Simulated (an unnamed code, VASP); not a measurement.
# Cross-check of GaN (honeycomb GaN, 1 layer) between VASP and the unnamed code

One calculation is typed for both programs; each brings its own data sets. How far apart do they land? The structure shown is the end of the unnamed-code relaxation below.

Program: the unnamed code. Level of theory: plane waves, with VASP 6.6.1 beside it; PBE. Results are calculated unless marked as measured.

**1. Starting point**

The cell holds 2 atoms: 1 N and 1 Ga. Cell: a = 3.211 Å, b = 3.211 Å, c = 15.000 Å, α = 90.0°, β = 90.0°, γ = 120.0°. Vacuum lies along c.

**2. The unnamed code: relaxation, PBE**

The unnamed code runs on its default PAW (the set named soft_2) files.

This run makes the geometry at which the two programs are then compared.

Input file input.yaml:

```yaml
crystal:
  lattice:
    - [3.21, 0.0, 0.0]
    - [-1.605, 2.7799415461, 0.0]
    - [0.0, 0.0, 15.0]
  atoms:
    - { symbol: "N", position: [0.6666666667, 0.3333333333, 0.5] }
    - { symbol: Ga, position: [0.3333333333, 0.6666666667, 0.5] }
kpoints:
  mp_grid: { grid: [12, 12, 1] }
hamiltonian:
  xc: pbe
scf:
  occupations: { method: fermi_dirac, width: 0.05 }
  convergence: { dr2_threshold: 1.0e-08 }
efield:
  axis: 3
  dipole_correction: true
  ramp_position: 0.97
  ramp_width: 0.04
relax:
  f_tol: 0.01
  cell: { fix: [c, alpha, beta] }
output:
  write_potential: true
  write_density: true
  volumetric_format: npy
```

Launch:

```console
> dft run input.yaml --threads 2 --pin off --max-ram 4096MiB --backend cpu --events-out ev --progress --plain --runs-dir out
```

Numbers of over 12 decimals in the logs are rounded to 6 here.

The log of the run:

```text
Warning: relax.cell: scf.convergence.dr2_threshold = 1e-8 eV is looser than the 2e-10 eV advised for a relaxation that steers and ends on the stress (1e-10 eV for each atom of the cell: 2). What an SCF threshold leaves in a stress goes as its square root, and in the free energy as the threshold itself, and one threshold admits the most on a small cell: [figures from the program's tests cut] Set scf.convergence.dr2_threshold to 2e-10 eV or tighter. The threshold is an SCF's pass mark: one that does not reach it within its budget of iterations ends unconverged, or closes short of it on a stop that the run arms, and scf.convergence.dr2_threshold's page says what that costs each kind of run
Engine: dft, x86_64-unknown-linux-gnu
Pseudopotentials: kind: paw
Pseudopotential: N, paw, valence charge 5, recommended cutoff 420 eV (normal), N.paw
Pseudopotential: Ga, paw, valence charge 13, recommended cutoff 420 eV (normal), Ga.paw
Functional definition: PBE
  parameter kappa = 0.804
  parameter beta = 0.066725
  exchange = pbe_x(kappa = kappa, mu = beta*pi^2/3)
  correlation = pbe_c(beta = beta)
Crystal: 2 atoms, lattice volume = 133.854 Å³
Basis set: ecut = 420 eV, 2655 PW (Γ), exchange–correlation on 48×48×216 points (8 copies of the dense FFT grid, shifted against one another)
Bands: 13, of which v1, the nominal top of the filled ones, is band 9 counted from 1 (8 counted from 0)
Symmetry: 6 space group operations
k-points: 19 of 144 (time reversal used)
Non-local potential: N, projectors of the file, l = 0: 2, l = 1: 2, l = 2: 1
Non-local potential: Ga, projectors of the file, l = 0: 2, l = 1: 2, l = 2: 3, l = 3: 1
PAW form: soft (Blöchl's): semilocal exchange-correlation on the pseudo side does not see the compensation charge
PAW one-centre angular grid: N, 110 points (default); XC on 64 Gauss nodes
PAW one-centre angular grid: Ga, 590 points (default); XC on 64 Gauss nodes
Initial density: superposition of atomic densities (neutral atoms: chi_scale 0, normalization atom), corrected by the library's trained network
Initial wavefunctions: pseudopotential atomic-orbital guess
Functional: x = pbe(κ = 0.804, μ = 0.219515), c = pbe(β = 0.066725)
SCF iter   1: F=—  HF=-4167.205706 eV  |F-HF|=—  |Δ(HF+E_count)|=         —  Δρ=2.32e-3  dr2=6.10e-3  ethr=1.77e-3  p=-0.001 e·Å  D=-9.75e-4 V/Å  ΔV_dip=0.01 eV  dr2_dipole=8.05e-7  V_vac-E_F(+/−)=3.98/3.96 eV  ⟨swp⟩=5.9  Hψ=1432  notcnv=0
efield: sawtooth ramp at fractional position 0.9700 (set: `efield.ramp_position`, or a place that a band, a saddle search or an elastic batch's reference lends), width 0.0400; the density the first Hamiltonian is built on has a dipole p = -0.001 e·Å; the dipole correction subtracts the counter field D = -9.75e-4 V/Å, which shifts the + side's vacuum level by +0.01 eV against the − side's; the planar-averaged density in the ramp window peaks in size at 1.1e-4 e/Å³
preconditioner: auto → none  [insulator: Δε(μ)=2.102 eV  Ē_g=16.045 eV  σ=0.050 eV  W_gap=1.00  n_scr=8 (ndim 8)  ℏωp=13.6 eV  f_vac=0.735  D(μ)=0.00/eV (n_scr^D=0)  ε∞_Penn≈1.7]
SCF iter   2: F=—  HF=-4167.206406 eV  |F-HF|=—  |Δ(HF+E_count)|=   7.00e-4  Δρ=1.41e-3  dr2=2.64e-3  ethr=3.39e-5  p=-0.000 e·Å  D=-2.38e-4 V/Å  ΔV_dip=0.00 eV  dr2_dipole=2.07e-9  V_vac-E_F(+/−)=4.15/4.14 eV  ⟨swp⟩=2.1  Hψ=647  notcnv=0
SCF iter   3: F=—  HF=-4167.206092 eV  |F-HF|=—  |Δ(HF+E_count)|=   3.13e-4  Δρ=5.18e-4  dr2=2.02e-4  ethr=1.47e-5  p=-0.000 e·Å  D=-2.94e-4 V/Å  ΔV_dip=0.00 eV  dr2_dipole=3.90e-8  V_vac-E_F(+/−)=4.12/4.12 eV  ⟨swp⟩=2.1  Hψ=359  notcnv=0
SCF iter   4: F=—  HF=-4167.206399 eV  |F-HF|=—  |Δ(HF+E_count)|=   3.06e-4  Δρ=6.41e-5  dr2=4.04e-6  ethr=1.12e-6  p=-0.000 e·Å  D=-3.95e-5 V/Å  ΔV_dip=0.00 eV  dr2_dipole=1.02e-9  V_vac-E_F(+/−)=4.17/4.17 eV  ⟨swp⟩=2.0  Hψ=414  notcnv=0
SCF iter   5: F=—  HF=-4167.206418 eV  |F-HF|=—  |Δ(HF+E_count)|=   1.94e-5  Δρ=2.35e-5  dr2=4.67e-7  ethr=2.24e-8  p=-0.000 e·Å  D=-4.90e-6 V/Å  ΔV_dip=0.00 eV  dr2_dipole=5.27e-12  V_vac-E_F(+/−)=4.18/4.18 eV  ⟨swp⟩=2.0  Hψ=466  notcnv=0
SCF iter   6: F=—  HF=-4167.206421 eV  |F-HF|=—  |Δ(HF+E_count)|=   2.69e-6  Δρ=6.67e-6  dr2=5.87e-8  ethr=2.59e-9  p=-0.000 e·Å  D=-9.03e-6 V/Å  ΔV_dip=0.00 eV  dr2_dipole=1.38e-10  V_vac-E_F(+/−)=4.18/4.18 eV  ⟨swp⟩=2.0  Hψ=466  notcnv=0
SCF iter   7: F=-4167.206421 eV  HF=-4167.206421 eV  |F-HF|=1.16e-9  |Δ(HF+E_count)|=   9.39e-8  Δρ=1.99e-6  dr2=4.95e-9  ethr=5.56e-11  p=0.000 e·Å  D=1.50e-6 V/Å  ΔV_dip=-0.00 eV  dr2_dipole=8.15e-11  V_vac-E_F(+/−)=4.18/4.18 eV  ⟨swp⟩=8.7  Hψ=1507  notcnv=0
SCF 1 converged in 7 iterations: F = -4167.206421 eV  dr2 = 4.95e-9
[...]
preconditioner: auto → none  [insulator: Δε(μ)=2.157 eV  Ē_g=16.097 eV  σ=0.050 eV  W_gap=1.00  n_scr=8 (ndim 8)  ℏωp=13.6 eV  f_vac=0.734  D(μ)=0.00/eV (n_scr^D=0)  ε∞_Penn≈1.7]
SCF iter   2: F=—  HF=-4167.206418 eV  |F-HF|=—  |Δ(HF+E_count)|=   8.41e-6  Δρ=8.00e-5  dr2=7.97e-6  ethr=9.78e-8  p=-0.000 e·Å  D=-8.69e-6 V/Å  ΔV_dip=0.00 eV  dr2_dipole=7.40e-11  V_vac-E_F(+/−)=4.19/4.19 eV  ⟨swp⟩=2.0  Hψ=394  notcnv=0
SCF iter   3: F=—  HF=-4167.206415 eV  |F-HF|=—  |Δ(HF+E_count)|=   2.61e-6  Δρ=1.36e-5  dr2=1.13e-7  ethr=4.43e-8  p=-0.000 e·Å  D=-4.43e-6 V/Å  ΔV_dip=0.00 eV  dr2_dipole=4.04e-14  V_vac-E_F(+/−)=4.18/4.18 eV  ⟨swp⟩=2.1  Hψ=310  notcnv=0
SCF iter   4: F=—  HF=-4167.206415 eV  |F-HF|=—  |Δ(HF+E_count)|=  6.58e-10  Δρ=2.68e-6  dr2=5.17e-9  ethr=5.56e-11  p=-0.000 e·Å  D=-4.64e-6 V/Å  ΔV_dip=0.00 eV  dr2_dipole=4.40e-16  V_vac-E_F(+/−)=4.18/4.18 eV  ⟨swp⟩=8.3  Hψ=1519  notcnv=0
SCF iter   5: F=-4167.206415 eV  HF=-4167.206415 eV  |F-HF|=2.20e-10  |Δ(HF+E_count)|=   3.77e-9  Δρ=5.13e-7  dr2=2.35e-10  ethr=2.87e-11  p=-0.000 e·Å  D=-4.65e-6 V/Å  ΔV_dip=0.00 eV  dr2_dipole=2.55e-15  V_vac-E_F(+/−)=4.18/4.18 eV  ⟨swp⟩=7.7  Hψ=1382  notcnv=0
SCF 2 converged in 5 iterations: F = -4167.206415 eV  dr2 = 2.35e-10
relax step   2: F+E_penalty+E_count = -4167.20641506 eV  Δ(F+E_penalty+E_count) = +5.790e-6 eV  max|allowed force component| = 1.696e-5 eV/Å  Δτ_max = 0.0000 Å  P = +0.029 GPa  Ω = 133.950 Å³  energy of the carried Pulay correction = -4.611e-5 eV  fix = [c, alpha, beta]  reactions: c -0.000 GPa  (5 SCF iters, accepted)
Initial wavefunctions: pseudopotential atomic-orbital guess (no wavefunctions were taken with the density)
iter 1 solved again at ethr=4.97e-8 eV; its pass at ethr=3.10e-3 eV (dr2=8.94e-6 eV) is discarded
SCF iter   1: F=—  HF=-4167.206445 eV  |F-HF|=—  |Δ(HF+E_count)|=         —  Δρ=1.58e-6  dr2=6.97e-10  ethr=4.97e-8  p=-0.000 e·Å  D=-4.65e-6 V/Å  ΔV_dip=0.00 eV  dr2_dipole=7.79e-15  V_vac-E_F(+/−)=4.18/4.18 eV  ⟨swp⟩=3.9  Hψ=2298  notcnv=0
efield: sawtooth ramp at fractional position 0.9700 (set: `efield.ramp_position`, or a place that a band, a saddle search or an elastic batch's reference lends), width 0.0400; the density the first Hamiltonian is built on has a dipole p = -0.000 e·Å; the dipole correction subtracts the counter field D = -4.65e-6 V/Å, which shifts the + side's vacuum level by +0.00 eV against the − side's; the planar-averaged density in the ramp window peaks in size at 7.4e-6 e/Å³
eigensolver tolerance schedule: the retry pair's looser diagonalisation over-reported the residual by 12832.76 of it (diagonalisation noise at 0.26 of the residual, at the tolerance the schedule requests for it); recorded, not acted on — ethr = c·dr2/N_el stays at c = 1.0e-1
preconditioner: auto → none  [insulator: Δε(μ)=2.159 eV  Ē_g=16.100 eV  σ=0.050 eV  W_gap=1.00  n_scr=8 (ndim 8)  ℏωp=13.6 eV  f_vac=0.734  D(μ)=0.00/eV (n_scr^D=0)  ε∞_Penn≈1.7]
SCF iter   2: F=-4167.206456 eV  HF=-4167.206456 eV  |F-HF|=3.37e-10  |Δ(HF+E_count)|=   1.12e-5  Δρ=9.49e-7  dr2=6.04e-10  ethr=3.87e-12  p=-0.000 e·Å  D=-4.58e-6 V/Å  ΔV_dip=0.00 eV  dr2_dipole=6.52e-15  V_vac-E_F(+/−)=4.18/4.18 eV  ⟨swp⟩=11.3  Hψ=1829  notcnv=0
SCF 3 converged in 2 iterations: F = -4167.206456 eV  dr2 = 6.04e-10
relax step   3: F+E_penalty+E_count = -4167.20645596 eV  Δ(F+E_penalty+E_count) = -4.089e-5 eV  max|allowed force component| = 1.661e-5 eV/Å  Δτ_max = 0.0000 Å  P = +0.029 GPa  Ω = 133.950 Å³  fix = [c, alpha, beta]  reactions: c +0.000 GPa  stress off target by 4.41e-2 GPa on what of the cell is left free  SCF on the basis re-selected at this cell (its energy is not comparable with the rows above)  (2 SCF iters)
basis re-selected at this cell: Δ(F+E_penalty+E_count) = -4.089e-5 eV, ΔP = +0.000 GPa vs the last step (what re-selecting the basis moved, of the pressure what is left beyond the Pulay correction that the steps carried, after the strain that the cell walked since its last selection, with what the two solves' SCF thresholds leave and, on support functions, any second-order correction that the steps lacked; it is no m [...]
WARN: The output density's exchange-correlation potential varies sharply where the density is thin. Do not read a vacuum level from v_tot or v_xc, or from such a field of the output density. On a cell that repeats whose density bears no net charge and no dipole along the vacuum's axis use v_es (v_loc + v_h of the components); under efield.dipole_correction with no amplitude use v_es + v_field, which holds any externa [...]
SCF converged after 2 iterations
Free energy (F): -4167.206456 eV
Harris-Foulkes:  -4167.206456 eV  (|F-HF|=3.37e-10)
Internal energy: -4167.206456 eV  (E = F + TS)
E sigma→0 (E₀):  -4167.206456 eV
Fermi energy:    -1.688008 eV
Dipole field:    D = -0.000005 V/Å  (p = -0.000003 e·Å, saw-weighted, corrected)
Work function:   Φ+ = 4.1835 eV   Φ− = 4.1834 eV
Levels:          The Fermi level and band energies are counted from a zero that moves with the ramp; work functions are not
--- Per-component energies (eV) ---
  E_band       = -224.448038
  E_kinetic    = 244.537939
  E_local      = -8543.762978  (includes V_loc(G=0)·N_el)
  E_nonlocal   = 472.859708
  E_hartree    = 4084.170331
  E_xc         = -127.706865
  E_vxc        = -132.440570  (∫ρ·V_xc dr)
  E_paw        = -2118.370328  (= ΣΔE_a)
  E_vpaw       = -433.982229  (= ΣTr[D̂ρ^β])
  E_aug_tail   = -0.000031  (compensation charges beyond the density's cutoff)
  E_efield     = 0.000000  (sawtooth field / dipole correction)
  E_vefield    = 0.000013  (∫n·V_field dr)
  E_ewald      = 1821.065768
  E_smearing   = -0.000000  (= −TS)
  E_closure    = 0.000000  (closes the sum)
  Σ components = -4167.206456   (vs F -4167.206456, Δ=0.00e0)
--- Forces (eV/Å), atoms counted from 1 ---
  atom   1  N      0.00000000    -0.00000000    -0.00001648
  atom   2  Ga     0.00000000     0.00000000     0.00001674
  max |Σ_I F_I| component: 2.57e-7 eV/Å
--- Stress (GPa, compression-positive) ---
        0.044075       0.000000      -0.000000
        0.000000       0.044075       0.000000
       -0.000000       0.000000       0.000181
  P = ⅓ Tr σ = 0.0294 GPa (0.294 kbar)
--- Band table (eV; the first three rows and the last of 19) ---
  k-point 0: bands = [... 5 lower, -15.2625, -5.3705, -3.0971, -3.0971, -0.6403, 2.0190, 2.2514, 3.4637]
  k-point 1: bands = [... 5 lower, -15.2251, -5.2609, -3.7225, -3.2386, -0.1810, 2.1084, 2.4206, 3.6307]
  k-point 2: bands = [... 5 lower, -15.1072, -4.9605, -4.9436, -3.6040, 0.6080, 2.3391, 2.8874, 4.0918]
  k-point 18: bands = [... 5 lower, -13.7304, -8.3496, -7.0460, -2.7995, 2.2724, 4.5866, 6.0771, 6.5430]
--- Relaxed structure (2 steps of the walk, 2 accepted, 1 SCFs on fresh bases) ---
  F+E_penalty+E_count = -4167.20645596 eV   max|allowed force component| = 1.661e-5 eV/Å   (the final SCF, on the basis selected at the relaxed cell)
  cell:  # Å, volume = 133.9501 Å³
    - [3.211150, 0.0, 0]
    - [-1.605575, 2.780937, 0]
    - [0, 0, 15.0]
  atoms:
    - { symbol: N, position: [0.666667, 0.333333, 0.500000] }
    - { symbol: Ga, position: [0.333333, 0.666667, 0.500000] }
```

Wall time 4 s (2 threads of AMD EPYC 7R43 (Zen 3), shared host); peak memory 0.46 GiB.

(Continued in part 2 of 2.)

[Lines on the potential files, build, host, timing and source positions are cut from VASP's logs without a mark.]

[Logs are printed without paths, hosts, clocks, repeated set-up lines and the standing remarks that a program may print on its own settings, such as how far it seeks lower states.]

[Hosts, paths, dates, database ids (printed as entryN), source tags and the programs' standing remarks are cut or masked in the printed files.]

[VASP runs that did not converge can be left out without a line of their own.]
